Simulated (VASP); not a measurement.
# Y6FeBi2 in VASP: single point with r2SCAN

Aim: the single point of Y6FeBi2 with r2SCAN.

Everything below comes from runs of VASP 6.6.1. Logs are shortened: lines on timing, memory, paths and dates and some standing lists are left out, and cuts for length are marked.

## (1) The cell of the first run

The typed cell holds 9 atoms: a = 8.259 Å, b = 8.259 Å, c = 4.184 Å, α = 90.00°, β = 90.00°, γ = 120.00°.

## (2) Single point, r2SCAN

POSCAR reads:

```
Y6FeBi2
1.0
    8.2594180000      0.0000000000      0.0000000000
   -4.1297090000      7.1528700000      0.0000000000
    0.0000000000      0.0000000000      4.1835120000
Fe Y Bi
1 6 2
Direct
    0.0000000000      0.0000000000      0.5000000000
    0.2350000000      0.0000000000      0.0000000000
    0.7650000000      0.7650000000      0.0000000000
    0.0000000000      0.2350000000      0.0000000000
    0.6010000000      0.0000000000      0.5000000000
    0.3990000000      0.3990000000      0.5000000000
    0.0000000000      0.6010000000      0.5000000000
    0.3333000000      0.6667000000      0.0000000000
    0.6667000000      0.3333000000      0.0000000000
```

INCAR.step1 reads:

```
SYSTEM = Y6FeBi2
PREC = Accurate
ENCUT = 520
ISMEAR = -1
SIGMA = 0.1
LREAL = .FALSE.
LASPH = .TRUE.
NELM = 80
NBANDS = 62
GGA = PE
ALGO = Normal
EDIFF = 1E-4
LWAVE = .TRUE.
LCHARG = .FALSE.
KPAR = 4
```

INCAR.step2 reads:

```
SYSTEM = Y6FeBi2
PREC = Accurate
ENCUT = 520
EDIFF = 1E-7
ISMEAR = -1
SIGMA = 0.1
LREAL = .FALSE.
LASPH = .TRUE.
NELM = 80
ALGO = Normal
ISIF = 2
LWAVE = .FALSE.
LCHARG = .FALSE.
METAGGA = R2SCAN
LMIXTAU = .TRUE.
NBANDS = 62
ISTART = 1
KPAR = 4
```

KPOINTS reads:

```
Automatic mesh
0
G
  5 5 8
  0 0 0
```

Potentials or basis: VASP PAW PBE potentials, release 64 (Fe, Y_sv, Bi_d).

Command:

```bash
cat potpaw_PBE.64/Fe/POTCAR potpaw_PBE.64/Y_sv/POTCAR potpaw_PBE.64/Bi_d/POTCAR > POTCAR
cp INCAR.step1 INCAR
mpirun -np 4 vasp_std > vasp.out
cp INCAR.step2 INCAR
mpirun -np 4 vasp_std > vasp.out
```

OUTCAR:

```text
SYSTEM = Y6FeBi2
   PREC = Accurate
   ENCUT = 520
   EDIFF = 1E-7
   ISMEAR = -1
   LREAL = .FALSE.
   LASPH = .TRUE.
   NELM = 80
   ISIF = 2
   METAGGA = R2SCAN
   ISTART = 1

 ion  position               nearest neighbor table
   1  0.000  0.000  0.500-   2 2.85   2 2.85   4 2.85   3 2.85   3 2.85   4 2.85   5 3.30   7 3.30
                             6 3.30
   2  0.235  0.000  0.000-   1 2.85   1 2.85   8 3.24   9 3.24   4 3.36   3 3.36   7 3.55   6 3.55
                             6 3.55   7 3.55   5 3.68   5 3.68
   3  0.765  0.765  0.000-   1 2.85   1 2.85   8 3.24   9 3.24   2 3.36   4 3.36   7 3.55   7 3.55
                             5 3.55   5 3.55   6 3.68   6 3.68
   4  0.000  0.235  0.000-   1 2.85   1 2.85   9 3.24   8 3.24   2 3.36   3 3.36   6 3.55   6 3.55
                             5 3.55   5 3.55   7 3.68   7 3.68
   5  0.601  0.000  0.500-   9 3.28   9 3.28   8 3.28   8 3.28   1 3.30   3 3.55   4 3.55   3 3.55
                             4 3.55   2 3.68   2 3.68
   6  0.399  0.399  0.500-   9 3.28   9 3.28   8 3.28   8 3.28   1 3.30   4 3.55   4 3.55   2 3.55
                             2 3.55   3 3.68   3 3.68
   7  0.000  0.601  0.500-   8 3.28   8 3.28   9 3.28   9 3.28   1 3.30   3 3.55   3 3.55   2 3.55
                             2 3.55   4 3.68   4 3.68
   8  0.333  0.667  0.000-   2 3.24   4 3.24   3 3.24   7 3.28   7 3.28   5 3.28   5 3.28   6 3.28
                             6 3.28
   9  0.667  0.333  0.000-   4 3.24   2 3.24   3 3.24   5 3.28   5 3.28   7 3.28   7 3.28   6 3.28
                             6 3.28

  LATTYP: Found a hexagonal cell.
 ALAT       =     8.2594180000
 C/A-ratio  =     0.5065141394

  Lattice vectors:

 A1 = (   8.2594180000,   0.0000000000,   0.0000000000)
 A2 = (  -4.1297090000,   7.1528700000,   0.0000000000)
 A3 = (   0.0000000000,   0.0000000000,   4.1835120000)

Analysis of symmetry for initial positions (statically):
=====================================================================
 Subroutine PRICEL returns:
 Original cell was already a primitive cell.

 Routine SETGRP: Setting up the symmetry group for a
 hexagonal supercell.

 Subroutine GETGRP returns: Found  4 space group operations
 (whereof  4 operations were pure point group operations)
 out of a pool of 24 trial point group operations.

The static configuration has the point symmetry C_2v.

Analysis of symmetry for dynamics (positions and initial velocities):
=====================================================================
 Subroutine PRICEL returns:
 Original cell was already a primitive cell.

 Routine SETGRP: Setting up the symmetry group for a
 hexagonal supercell.

 Subroutine GETGRP returns: Found  4 space group operations
 (whereof  4 operations were pure point group operations)
 out of a pool of 24 trial point group operations.

The dynamic configuration has the point symmetry C_2v.

 Subroutine INISYM returns: Found  4 space group operations
 (whereof  4 operations are pure point group operations),
 and found     1 'primitive' translations

----------------------------------------------------------------------------------------

                                     Primitive cell

  volume of cell :     247.1558

  direct lattice vectors                    reciprocal lattice vectors
     8.259418000  0.000000000  0.000000000     0.121073906  0.069902011  0.000000000
    -4.129709000  7.152870000  0.000000000     0.000000000  0.139804023  0.000000000
     0.000000000  0.000000000  4.183512000     0.000000000  0.000000000  0.239033616

  length of vectors
     8.259418000  8.259421630  4.183512000     0.139804084  0.139804023  0.239033616

  position of ions in fractional coordinates (direct lattice)
     0.000000000  0.000000000  0.500000000
     0.235000000  0.000000000  0.000000000
     0.765000000  0.765000000  0.000000000
     0.000000000  0.235000000  0.000000000
     0.601000000  0.000000000  0.500000000
     0.399000000  0.399000000  0.500000000
     0.000000000  0.601000000  0.500000000
     0.333300000  0.666700000  0.000000000
     0.666700000  0.333300000  0.000000000

  ion indices of the primitive-cell ions
   primitive index   ion index
                 1           1
                 2           2
                 3           3
                 4           4
                 5           5
                 6           6
                 7           7
                 8           8
                 9           9

----------------------------------------------------------------------------------------

 KPOINTS: Automatic mesh

Automatic generation of k-mesh.
 Grid dimensions read from file:
 generate k-points for:    5    5    8

 Generating k-lattice:

  Cartesian coordinates                     Fractional coordinates (reciprocal lattice)
     0.024214781  0.013980402  0.000000000     0.200000000  0.000000000  0.000000000
     0.000000000  0.027960805  0.000000000     0.000000000  0.200000000  0.000000000
     0.000000000  0.000000000  0.029879202     0.000000000  0.000000000  0.125000000

  Length of vectors
     0.027960817  0.027960805  0.029879202

  Shift w.r.t. Gamma in fractional coordinates (k-lattice)
     0.000000000  0.000000000  0.000000000

 Subroutine IBZKPT returns following result:
 ===========================================

 Found     45 irreducible k-points:

 Following reciprocal coordinates:
            Coordinates               Weight
  0.000000  0.000000  0.000000      1.000000
  0.200000  0.000000  0.000000      4.000000
 -0.200000  0.200000  0.000000      2.000000
  0.400000  0.000000  0.000000      4.000000
 -0.400000  0.400000  0.000000      2.000000
  0.200000  0.200000  0.000000      2.000000
[... 16 lines left out ...]
 -0.400000  0.400000  0.250000      4.000000
  0.200000  0.200000  0.250000      4.000000
 [... further k-points ...]
   k-points           NKPTS =     45   k-points in BZ     NKDIM =     45   number of bands    NBANDS=     62
   number of dos      NEDOS =    301   number of ions     NIONS =      9
   total plane-waves  NPLWV = 131072
   dimension x,y,z NGX =    64 NGY =   64 NGZ =   32
   dimension x,y,z NGXF=   128 NGYF=  128 NGZF=   64
   ions per type =               1   6   2
   NGX,Y,Z   is equivalent  to a cutoff of  12.88, 12.88, 12.72 a.u.
   NGXF,Y,Z  is equivalent  to a cutoff of  25.76, 25.76, 25.43 a.u.
 SYSTEM =  Y6FeBi2
   PREC   = accura    normal or accurate (medium, high low for compatibility)
   ISTART =      1    job   : 0-new  1-cont  2-samecut
   ICHARG =      0    charge: 1-file 2-atom 10-const
   ISPIN  =      1    spin polarized calculation?
   LNONCOLLINEAR =      F non collinear calculations
   LSORBIT =      F    spin-orbit coupling
   LASPH  =      T    aspherical Exc in radial PAW
   ENCUT  =  520.0 eV  38.22 Ry    6.18 a.u.  15.36 15.36  7.78*2*pi/ulx,y,z
   NELM   =     80;   NELMIN=  2; NELMDL=  0     # of ELM steps
   EDIFF  = 0.1E-06   stopping-criterion for ELM
   LREAL  =      F    real-space projection
   EDIFFG = 0.1E-05   stopping-criterion for IOM
   NSW    =      0    number of steps for IOM
   IBRION =     -1    ionic relax: 0-MD 1-quasi-New 2-CG
   NFREE  =      0    steps in history (QN), initial steepest desc. (CG)
   ISIF   =      2    stress and relaxation
   ISYM   =      2    0-nonsym 1-usesym 2-fastsym
   POTIM  = 0.5000    time-step for ionic-motion
   TEBEG  =    0.0;   TEEND  =   0.0 temperature during run
   PSTRESS=    0.0 pullay stress
   NELECT =     104.0000    total number of electrons
   NUPDOWN=      -1.0000    fix difference up-down
   EMIN   =  10.00;   EMAX   =-10.00  energy-range for DOS
   EFERMI =   0.00;   METHOD = LEGACY
   ISMEAR =    -1;   SIGMA  =   0.10  broadening in eV -4-tet -1-fermi 0-gaus
   EFERMI_NEDOS =   21; number of points for ismear=-14 and -15
   IALGO  =     38    algorithm
   IMIX   =      4    mixing-type and parameters
     AMIX     =   0.40;   BMIX     =  1.00
     AMIX_MAG =   1.60;   BMIX_MAG =  1.00
  volume/ion in A,a.u.               =      27.46       185.32
  Fermi-wavevector in a.u.,A,eV,Ry     =   1.226768  2.318255 20.476211  1.504959
  Thomas-Fermi vector in A             =   2.361756
   LORBIT       =      0    0 simple, 1 ext, 2 COOP (PROOUT), +10 PAW based schemes
   METAGGA = R2SCAN    functional components
   LHFCALC =     F    Hartree Fock is set to
   AEXX    =    0.0000 exact exchange contribution
   IVDW    =     0    specifies the selected vdW correction
   LEPSILON=     F    determine dielectric tensor
   LRPA    =     F    only Hartree local field effects (RPA)
 non-spin polarized calculation
  energy-cutoff  :      520.00
  volume of cell :      247.16
 maximum number of plane-waves:      6688
 NGX is ok and might be reduce to    64
   NGX = 31   NGY = 31   NGZ = 15

 number of electron     103.9999993 magnetization

 Free energy of the ion-electron system (eV)
  ---------------------------------------------------
  ext. energy  EPLUGINS =         0.00000000
  ---------------------------------------------------
  free energy    TOTEN  =      -257.26427685 eV

  energy without entropy =     -256.97324149  energy(sigma->0) =     -257.11875917

 E-fermi :   4.9977     XC(G=0): -10.8515

 val. band max:        4.9863541319   @ k =   0.4000   0.4000   0.5000
 cond. band min:       5.0018554162   @ k =   0.4000   0.4000   0.5000
 fundamental gap:      0.0155012843
 Fermi energy:         4.9977433538

 k-point     1 :       0.0000    0.0000    0.0000
  band No.  band energies     occupation
      1     -39.5881      2.00000
      2     -39.5839      2.00000
      3     -39.5835      2.00000
      4     -38.9267      2.00000
      5     -38.8903      2.00000
      6     -38.8901      2.00000
[... 54 lines left out ...]
     61       6.9919      0.00000
     62       7.0363      0.00000

 k-point     2 :       0.2000    0.0000    0.0000
  band No.  band energies     occupation
      1     -39.5876      2.00000
      2     -39.5841      2.00000
      3     -39.5837      2.00000
      4     -38.9270      2.00000
      5     -38.8901      2.00000
      6     -38.8900      2.00000
[... 1419 lines left out ...]
     61       7.2157      0.00000
     62       7.2882      0.00000

 k-point    24 :       0.2000    0.2000    0.2500
  band No.  band energies     occupation
      1     -39.5846      2.00000
      2     -39.5826      2.00000
      3     -39.5824      2.00000
      4     -38.9261      2.00000
      5     -38.8886      2.00000
      6     -38.8886      2.00000
[... 54 lines left out ...]
     61       7.0758      0.00000
     62       7.1867      0.00000

 [... further k-points ...]
[... 5 lines left out ...]
  --------------------------------------------------------------------------------------
  -------------------------------------------------------------------------------------
  Total        1.5243234      1.5215868      0.7107301     -0.0023715      0.0000000      0.0000000
  in kB        9.8813644      9.8636243      4.6072790     -0.0153734      0.0000000      0.0000000
  external PRESSURE =       8.1174226 kB  Pullay stress =       0.0000000 kB

 VOLUME and BASIS-vectors are now :
 -----------------------------------------------------------------------------
  energy-cutoff  :      520.00
  volume of cell :      247.16
      direct lattice vectors                 reciprocal lattice vectors
     8.259418000  0.000000000  0.000000000     0.121073906  0.069902011  0.000000000
    -4.129709000  7.152870000  0.000000000     0.000000000  0.139804023  0.000000000
     0.000000000  0.000000000  4.183512000     0.000000000  0.000000000  0.239033616

 POSITION                                       TOTAL-FORCE (eV/Angst)
 -----------------------------------------------------------------------------------
      0.00000      0.00000      2.09176        -0.000049     -0.000085      0.000000
      1.94096      0.00000      0.00000        -0.392871      0.000954      0.000000
      3.15923      5.47195      0.00000         0.195772      0.339087      0.000000
     -0.97048      1.68092      0.00000         0.197261     -0.339760      0.000000
      4.96391      0.00000      2.09176         0.195944     -0.000470      0.000000
      1.64775      2.85400      2.09176        -0.097670     -0.169169      0.000000
     -2.48196      4.29887      2.09176        -0.098379      0.169458      0.000000
     -0.00041      4.76882      0.00000         0.002633     -0.001530      0.000000
      4.13012      2.38405      0.00000        -0.002642      0.001515      0.000000
 -----------------------------------------------------------------------------------
    total drift:                                0.000010      0.000020     -0.000000

  FREE ENERGIE OF THE ION-ELECTRON SYSTEM (eV)
  ---------------------------------------------------
  free  energy   TOTEN  =      -257.2642768535 eV

  energy  without entropy=     -256.9732414933  energy(sigma->0) =     -257.11875917
```

Run time: 36 min. Hardware: 4 MPI ranks of Intel Xeon Platinum 8259CL at 2.50GHz (Skylake/Cascade Lake), shared host; peak memory 0.82 GiB.

Results:

* Free energy: -257.2643 eV
* Pressure: 0.8 GPa
* Largest force: 0.393 eV/Å
* Band gap on the k mesh: zero (bands 52 and 53 overlap by 0.54 eV)

Forces in eV/Å, atoms in the order of the input:
```
Fe   0.000  0.000  0.000
Y   -0.393  0.001  0.000
Y    0.196  0.339  0.000
Y    0.197 -0.340  0.000
Y    0.196  0.000  0.000
Y   -0.098 -0.169  0.000
Y   -0.098  0.169  0.000
Bi   0.003 -0.002  0.000
Bi  -0.003  0.002  0.000
```

Caveat: the PAW data sets were made with another functional, which shifts forces and pressure a little; spin-orbit coupling is left out, which moves the levels of the heavy elements; the run has no spin polarisation. Spin polarisation is off, so any magnetic state and its effect on volume and gap are missing.
